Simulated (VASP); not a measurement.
All values below come from r2SCAN meta-GGA, VASP's PBE PAW potentials (set 64) (plane waves; VASP 6.6.1).

The input files of a VASP run:

INCAR:
```
! general
SYSTEM  = Mg3Sb2
PREC    = Accurate
ENCUT   = 520   ! plane-wave cut-off (eV)
LREAL   = F   ! projection in real space or not
LASPH   = T   ! aspherical one-centre terms

! electronic loop
EDIFF   = 1E-7   ! SCF stop (eV)
NELM    = 100   ! most electronic steps
ALGO    = Normal   ! blocked Davidson
LMAXMIX = 4   ! l cut-off of mixed one-centre charges
LMIXTAU = T

! smearing
ISMEAR  = 0
SIGMA   = 0.05   ! width (eV)

! functional
METAGGA = R2SCAN

! ions
IBRION  = 2   ! conjugate gradients
NSW     = 30   ! most ionic steps
ISIF    = 4   ! ions and shape, fixed volume
EDIFFG  = -0.01   ! ionic stop

! output
LWAVE   = F
LCHARG  = F
```

POSCAR:
```
Mg3Sb2
1
    2.3066071322    -3.9951609072     0.0000000000
    2.3066071322     3.9951609072     0.0000000000
    0.0000000000     0.0000000000     7.3138990249
Mg Sb
3 2
Direct
  1.0000000000   1.0000000000   1.0000000000
  0.3333330000   0.6666670000   0.6336861693
  0.6666670000   0.3333330000   0.3663138307
  0.3333330000   0.6666670000   0.2284086682
  0.6666670000   0.3333330000   0.7715913318
```

File KPOINTS:
```
Automatic mesh
0
Gamma
6 6 3
0 0 0
```

POTCAR, in this order: Mg Sb (PBE.64 set). Program: vasp_std.

The resulting files:

**OUTCAR**
```
 ion  position               nearest neighbor table
   1  0.000  0.000  0.000-   4 3.14   5 3.14   5 3.14   4 3.14   5 3.14   4 3.14
   2  0.333  0.667  0.634-   5 2.85   5 2.85   5 2.85   4 2.96   3 3.30   3 3.30   3 3.30
   3  0.667  0.333  0.366-   4 2.85   4 2.85   4 2.85   5 2.96   2 3.30   2 3.30   2 3.30
   4  0.333  0.667  0.228-   3 2.85   3 2.85   3 2.85   2 2.96   1 3.14   1 3.14   1 3.14
   5  0.667  0.333  0.772-   2 2.85   2 2.85   2 2.85   3 2.96   1 3.14   1 3.14   1 3.14
  LATTYP: Found a hexagonal cell.
 ALAT       =     4.6132144039
 C/A-ratio  =     1.5854236080
 Subroutine PRICEL returns:
 Original cell was already a primitive cell.
 Subroutine GETGRP returns: Found 12 space group operations
The static configuration has the point symmetry D_3d.
The dynamic configuration has the point symmetry D_3d.
 Subroutine INISYM returns: Found 12 space group operations
 Subroutine IBZKPT returns following result:
 Found     17 irreducible k-points:

 Following reciprocal coordinates:
            Coordinates               Weight
  0.000000  0.000000  0.000000      1.000000
  0.166667  0.000000  0.000000      6.000000
  0.333333  0.000000  0.000000      6.000000
  0.500000  0.000000  0.000000      3.000000
  0.166667  0.166667  0.000000      6.000000
...
```

File OSZICAR:
```
       N       E                     dE             d eps       ncg     rms          rms(c)
DAV:   1    -0.458473529531E+01   -0.45847E+01   -0.52582E+03   408   0.103E+03
DAV:   2    -0.640941751566E+02   -0.59509E+02   -0.54807E+02   488   0.141E+02
DAV:   3    -0.679849246171E+02   -0.38907E+01   -0.38197E+01   524   0.387E+01
DAV:   4    -0.680474779253E+02   -0.62553E-01   -0.62491E-01   496   0.567E+00
DAV:   5    -0.680485707113E+02   -0.10928E-02   -0.10927E-02   492   0.868E-01    0.407E+00
DAV:   6    -0.668303548190E+02    0.12182E+01   -0.10676E+00   444   0.571E+00    0.291E+00
DAV:   7    -0.659247001753E+02    0.90565E+00   -0.41776E-01   444   0.472E+00    0.152E+00
DAV:   8    -0.662232620898E+02   -0.29856E+00   -0.69252E-01   448   0.576E+00    0.677E-01
DAV:   9    -0.661953874601E+02    0.27875E-01   -0.70813E-02   424   0.247E+00    0.410E-01
DAV:  10    -0.661893163075E+02    0.60712E-02   -0.28820E-02   452   0.110E+00    0.142E-01
DAV:  11    -0.662234611527E+02   -0.34145E-01   -0.50440E-02   424   0.224E+00    0.434E-02
DAV:  12    -0.662236903648E+02   -0.22921E-03   -0.15022E-03   492   0.274E-01    0.815E-02
DAV:  13    -0.662237169388E+02   -0.26574E-04   -0.23488E-05   492   0.427E-02    0.943E-02
DAV:  14    -0.662235338608E+02    0.18308E-03   -0.10064E-03   424   0.307E-01    0.395E-02
DAV:  15    -0.662237403341E+02   -0.20647E-03   -0.11036E-03   424   0.322E-01    0.168E-02
DAV:  16    -0.662239012356E+02   -0.16090E-03   -0.18397E-04   432   0.130E-01    0.113E-02
DAV:  17    -0.662239034808E+02   -0.22453E-05   -0.42974E-06   472   0.222E-02    0.962E-03
DAV:  18    -0.662238949391E+02    0.85417E-05   -0.30466E-05   456   0.378E-02    0.936E-03
DAV:  19    -0.662238978295E+02   -0.28904E-05   -0.20576E-06   424   0.148E-02    0.853E-03
DAV:  20    -0.662238989598E+02   -0.11303E-05   -0.19730E-06   440   0.152E-02    0.639E-03
DAV:  21    -0.662238988352E+02    0.12462E-06   -0.34283E-07   440   0.508E-03    0.367E-03
DAV:  22    -0.662238986615E+02    0.17362E-06   -0.25609E-07   380   0.534E-03    0.276E-03
DAV:  23    -0.662238989366E+02   -0.27510E-06   -0.25766E-08   236   0.188E-03    0.194E-03
DAV:  24    -0.662238988090E+02    0.12765E-06   -0.10536E-08   236   0.111E-03    0.130E-03
DAV:  25    -0.662238988525E+02   -0.43474E-07   -0.54523E-09   236   0.655E-04
   1 F= -.66223899E+02 E0= -.66223899E+02  d E =-.662239E+02
       N       E                     dE             d eps       ncg     rms          rms(c)
DAV:   1    -0.662245192439E+02   -0.62043E-03   -0.11180E-02   436   0.692E-01    0.257E-02
DAV:   2    -0.662245488797E+02   -0.29636E-04   -0.49407E-04   472   0.149E-01    0.138E-02
DAV:   3    -0.662245455702E+02    0.33095E-05   -0.40413E-05   460   0.495E-02    0.437E-03
DAV:   4    -0.662245471355E+02   -0.15654E-05   -0.58519E-06   484   0.188E-02    0.204E-03
DAV:   5    -0.662245463715E+02    0.76405E-06   -0.10723E-06   480   0.978E-03    0.847E-04
DAV:   6    -0.662245473103E+02   -0.93885E-06   -0.94928E-07   436   0.112E-02    0.587E-04
DAV:   7    -0.662245470119E+02    0.29839E-06   -0.15925E-07   288   0.515E-03    0.140E-04
DAV:   8    -0.662245472070E+02   -0.19501E-06   -0.27178E-08   216   0.165E-03    0.693E-05
DAV:   9    -0.662245470794E+02    0.12756E-06   -0.61496E-09   212   0.877E-04    0.449E-05
DAV:  10    -0.662245470640E+02    0.15438E-07   -0.15596E-09   204   0.441E-04
   2 F= -.66224547E+02 E0= -.66224547E+02  d E =-.648211E-03
       N       E                     dE             d eps       ncg     rms          rms(c)
DAV:   1    -0.662250220208E+02   -0.47494E-03   -0.26749E-02   436   0.107E+00    0.397E-02
DAV:   2    -0.662250897002E+02   -0.67679E-04   -0.11833E-03   472   0.230E-01    0.213E-02
DAV:   3    -0.662250805022E+02    0.91980E-05   -0.97233E-05   460   0.768E-02    0.675E-03
DAV:   4    -0.662250834517E+02   -0.29495E-05   -0.14103E-05   480   0.292E-02    0.313E-03
DAV:   5    -0.662250819927E+02    0.14590E-05   -0.26349E-06   480   0.154E-02    0.131E-03
DAV:   6    -0.662250834940E+02   -0.15013E-05   -0.22895E-06   424   0.175E-02    0.906E-04
DAV:   7    -0.662250833125E+02    0.18149E-06   -0.39163E-07   408   0.793E-03    0.209E-04
DAV:   8    -0.662250835527E+02   -0.24023E-06   -0.47305E-08   208   0.232E-03    0.890E-05
DAV:   9    -0.662250833929E+02    0.15978E-06   -0.98986E-09   204   0.107E-03    0.540E-05
DAV:  10    -0.662250834245E+02   -0.31566E-07   -0.14946E-09   204   0.419E-04
   3 F= -.66225083E+02 E0= -.66225083E+02  d E =-.118457E-02
       N       E                     dE             d eps       ncg     rms          rms(c)
DAV:   1    -0.662251266143E+02   -0.43221E-04   -0.48823E-03   440   0.457E-01    0.169E-02
DAV:   2    -0.662251398547E+02   -0.13240E-04   -0.21595E-04   468   0.982E-02    0.911E-03
DAV:   3    -0.662251385217E+02    0.13330E-05   -0.18137E-05   460   0.332E-02    0.287E-03
DAV:   4    -0.662251395346E+02   -0.10129E-05   -0.26037E-06   480   0.126E-02    0.136E-03
DAV:   5    -0.662251389773E+02    0.55736E-06   -0.50052E-07   484   0.659E-03    0.574E-04
DAV:   6    -0.662251397241E+02   -0.74684E-06   -0.43035E-07   420   0.763E-03    0.385E-04
DAV:   7    -0.662251394068E+02    0.31731E-06   -0.66303E-08   204   0.338E-03    0.101E-04
DAV:   8    -0.662251395394E+02   -0.13262E-06   -0.10639E-08   204   0.107E-03    0.465E-05
DAV:   9    -0.662251394432E+02    0.96248E-07   -0.27308E-09   204   0.591E-04
   4 F= -.66225139E+02 E0= -.66225139E+02  d E =-.124059E-02
```

OUTCAR:
```
------------------------ aborting loop because EDIFF is reached ----------------------------------------
  FORCE on cell =-STRESS in cart. coord.  units (eV):
  Direction    XX          YY          ZZ          XY          YZ          ZX
  --------------------------------------------------------------------------------------
  Total       -1.0529355     -1.0529356     -1.1187608      0.0000000     -0.0000000      0.0000000
  in kB      -12.5148453    -12.5148462    -13.2972233      0.0000000     -0.0000000      0.0000000
  external PRESSURE =     -12.7756383 kB  Pullay stress =       0.0000000 kB
  volume of cell :      134.80
      direct lattice vectors                 reciprocal lattice vectors
     2.303312620 -3.989454632 -0.000000000     0.217078653 -0.125330414  0.000000000
     2.303312620  3.989454632  0.000000000     0.217078653  0.125330414 -0.000000000
     0.000000000  0.000000000  7.334836686     0.000000000 -0.000000000  0.136335687
 POSITION                                       TOTAL-FORCE (eV/Angst)
 -----------------------------------------------------------------------------------
      4.60663      0.00000      0.00000         0.000000     -0.000000      0.000000
      2.30331      1.32982      4.64764         0.000000     -0.000000     -0.002873
      2.30331     -1.32982      2.68719         0.000000      0.000000      0.002873
      2.30331      1.32982      1.68792        -0.000000      0.000000      0.007369
      2.30331     -1.32982      5.64691        -0.000000     -0.000000     -0.007369
 -----------------------------------------------------------------------------------
    total drift:                                0.000000     -0.000000      0.000000
  FREE ENERGIE OF THE ION-ELECTRON SYSTEM (eV)
  ---------------------------------------------------
  free  energy   TOTEN  =       -66.2251394432 eV

  energy  without entropy=      -66.2251394431  energy(sigma->0) =      -66.22513944

 reached required accuracy - stopping structural energy minimisation
```
(Selected blocks of OUTCAR.)

CONTCAR:
```
Mg3Sb2
   1.00000000000000
     2.3033126196084295   -3.9894546318955291   -0.0000000000000000
     2.3033126196084295    3.9894546318955291    0.0000000000000000
     0.0000000000000000    0.0000000000000000    7.3348366864962911
  Mg              Sb
     3     2
Direct
     1.0000000000000000    1.0000000000000000    0.0000000000000000
     0.3333330000000032    0.6666669999999968    0.6336395481343887
     0.6666669999999968    0.3333330000000032    0.3663604518656112
     0.3333330000000032    0.6666669999999968    0.2301241298956397
     0.6666669999999968    0.3333330000000032    0.7698758701043603
```

The compound is Mg3Sb2 in the a-la2o3 structure. This cell is one point of a volume scan, at 1.03 of the reference volume. Symmetry was kept, so distortions that lower it aren't found.
